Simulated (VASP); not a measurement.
Computed with optB86b-vdW, VASP's PBE PAW potentials (set 64) (plane waves; VASP).

A VASP calculation is set up with these files.

### KPOINTS
```
Automatic mesh
0
gamma
  9 9 6
0 0 0
```

### POSCAR
```
MnSb
1
    2.0510482994    -3.5525199407     0.0000000000
    2.0510482994     3.5525199407     0.0000000000
    0.0000000000     0.0000000000     5.6149276832
Mn Sb
2 2
Direct
  0.0000000000   0.0000000000   0.5000000000
  0.0000000000   0.0000000000   0.0000000000
  0.3333330000   0.6666670000   0.2500000000
  0.6666670000   0.3333330000   0.7500000000
```

### INCAR
```
AGGAC=0.0
ALGO=Normal
EDIFF=1E-7
EDIFFG=-0.01
ENCUT=520
GGA=MK
IBRION=2
ISIF=4
ISMEAR=1
ISPIN=2
LASPH=.TRUE.
LCHARG=.FALSE.
LMAXMIX=4
LORBIT=10
LREAL=.FALSE.
LUSE_VDW=.TRUE.
LWAVE=.FALSE.
MAGMOM=2*2.9 2*-0.1
NELM=100
NSW=30
PARAM1=0.1234
PARAM2=1.0
PREC=Accurate
SIGMA=0.1
SYSTEM=MnSb
```

POTCAR, in this order: Mn_pv Sb (PBE.64 set). Program: vasp_std.

The resulting files:

**OSZICAR**
```
       N       E                     dE             d eps       ncg     rms          rms(c)
DAV:   1     0.319044127791E+03    0.31904E+03   -0.19067E+04  5488   0.143E+03
DAV:   2    -0.843744487262E+00   -0.31989E+03   -0.31004E+03  4990   0.393E+02
DAV:   3    -0.176620827261E+02   -0.16818E+02   -0.16251E+02  5878   0.968E+01
DAV:   4    -0.180473880598E+02   -0.38531E+00   -0.38368E+00  5294   0.139E+01
DAV:   5    -0.180549417622E+02   -0.75537E-02   -0.75520E-02  5656   0.235E+00    0.146E+01
DAV:   6    -0.199285127265E+02   -0.18736E+01   -0.36660E+01  5141   0.587E+01    0.208E+01
DAV:   7    -0.161483108312E+02    0.37802E+01   -0.14989E+01  4989   0.416E+01    0.604E+00
DAV:   8    -0.162664921519E+02   -0.11818E+00   -0.81204E-01  5000   0.479E+00    0.307E+00
DAV:   9    -0.162663866837E+02    0.10547E-03   -0.20669E-01  5232   0.372E+00    0.138E+00
DAV:  10    -0.162702761741E+02   -0.38895E-02   -0.18726E-02  5063   0.932E-01    0.871E-01
DAV:  11    -0.162717924703E+02   -0.15163E-02   -0.21894E-03  5564   0.416E-01    0.458E-01
DAV:  12    -0.162721158591E+02   -0.32339E-03   -0.14726E-03  5523   0.340E-01    0.190E-01
DAV:  13    -0.162720835477E+02    0.32311E-04   -0.19182E-04  5185   0.100E-01    0.138E-01
DAV:  14    -0.162721315368E+02   -0.47989E-04   -0.17653E-04  5349   0.114E-01    0.394E-02
DAV:  15    -0.162721317389E+02   -0.20210E-06   -0.98156E-06  4902   0.233E-02    0.148E-02
DAV:  16    -0.162721311183E+02    0.62053E-06   -0.99608E-07  5408   0.774E-03    0.168E-03
DAV:  17    -0.162721311647E+02   -0.46325E-07   -0.11353E-07  2849   0.222E-03
   1 F= -.16272131E+02 E0= -.16272555E+02  d E =-.162721E+02  mag=     6.3165
```

**OUTCAR**
```
------------------------ aborting loop because EDIFF is reached ----------------------------------------
  FORCE on cell =-STRESS in cart. coord.  units (eV):
  Direction    XX          YY          ZZ          XY          YZ          ZX
  --------------------------------------------------------------------------------------
  Total       -1.3912401     -1.3912401     -1.4507108      0.0000000      0.0000000      0.0000000
  in kB      -27.2411906    -27.2411918    -28.4056581      0.0000000      0.0000000      0.0000000
  external PRESSURE =     -27.6293468 kB  Pullay stress =       0.0000000 kB
  volume of cell :       81.83
      direct lattice vectors                 reciprocal lattice vectors
     2.051048299 -3.552519941  0.000000000     0.243777779 -0.140745164  0.000000000
     2.051048299  3.552519941  0.000000000     0.243777779  0.140745164  0.000000000
     0.000000000  0.000000000  5.614927683     0.000000000  0.000000000  0.178096684
 POSITION                                       TOTAL-FORCE (eV/Angst)
 -----------------------------------------------------------------------------------
      0.00000      0.00000      2.80746        -0.000000     -0.000000     -0.000000
      0.00000      0.00000      0.00000        -0.000000     -0.000000     -0.000000
      2.05105      1.18418      1.40373         0.000000     -0.000000     -0.000000
      2.05105     -1.18418      4.21120         0.000000      0.000000      0.000000
 -----------------------------------------------------------------------------------
    total drift:                                0.000000     -0.000000      0.000000
  FREE ENERGIE OF THE ION-ELECTRON SYSTEM (eV)
  ---------------------------------------------------
  free  energy   TOTEN  =       -16.2721311647 eV

  energy  without entropy=      -16.2734021003  energy(sigma->0) =      -16.27255481

 total charge

# of ion       s       p       d       tot
------------------------------------------
    1        0.285   6.228   5.089  11.601
    2        0.285   6.228   5.089  11.601
    3        1.140   1.285   0.047   2.472
    4        1.140   1.285   0.047   2.472
--------------------------------------------------
tot          2.849  15.027  10.272  28.147

 magnetization (x)

# of ion       s       p       d       tot
------------------------------------------
    1        0.031   0.025   3.129   3.185
    2        0.031   0.025   3.129   3.185
    3        0.005  -0.128   0.006  -0.117
    4        0.005  -0.128   0.006  -0.117
--------------------------------------------------
tot          0.072  -0.207   6.271   6.136

 reached required accuracy - stopping structural energy minimisation
```
(Selected blocks of OUTCAR.)

OUTCAR:
```
 val. band max:        8.1775961229   @ k =   0.3333   0.1111   0.0000

 cond. band min:       8.1926396128   @ k =   0.1111   0.0000   0.1667


 Fermi energy:         8.1869864272

 spin component 1

 k-point     1 :       0.0000    0.0000    0.0000
  band No.  band energies     occupation
      1     -41.4791      1.00000
      2     -41.4791      1.00000
      3     -41.4684      1.00000
      4     -41.4684      1.00000
      5     -41.2250      1.00000
      6     -41.1139      1.00000
      7      -3.7104      1.00000
      8      -0.4231      1.00000
      9       2.3962      1.00000
     10       4.2021      1.00000
     11       4.2021      1.00000
     12       4.9631      1.00000
     13       5.3180      1.00000
     14       5.3180      1.00000
     15       5.6632      1.00000
     16       5.6632      1.00000
     17       6.5237      1.00000
     18       6.5237      1.00000
     19       8.0054      1.01384
     20       8.6473     -0.00000
     21       8.6474     -0.00000
     22      10.5893      0.00000
     23      10.5893      0.00000
     24      10.9895      0.00000
     25      11.2169      0.00000

 k-point     2 :       0.1111    0.0000    0.0000
  band No.  band energies     occupation
      1     -41.4794      1.00000
      2     -41.4792      1.00000
      3     -41.4686      1.00000
      4     -41.4684      1.00000
      5     -41.2249      1.00000
      6     -41.1139      1.00000
      7      -3.5748      1.00000
      8      -0.4333      1.00000
      9       2.5549      1.00000
     10       4.2139      1.00000
     11       4.2437      1.00000
     12       4.9195      1.00000
     13       5.2362      1.00000
     14       5.2693      1.00000
     15       5.5774      1.00000
     16       5.6959      1.00000
     17       6.5005      1.00000
     18       6.5230      1.00000
     19       7.7186      1.00000
     20       7.9605      1.00311
     21       8.2478      0.07653
...
```

Unless said otherwise, spin-orbit coupling is left out, though it shifts the bands of the heavy elements here.

The compound is MnSb in the NiAs type structure. This cell is one point of a volume scan, at 1.06 of the reference volume.
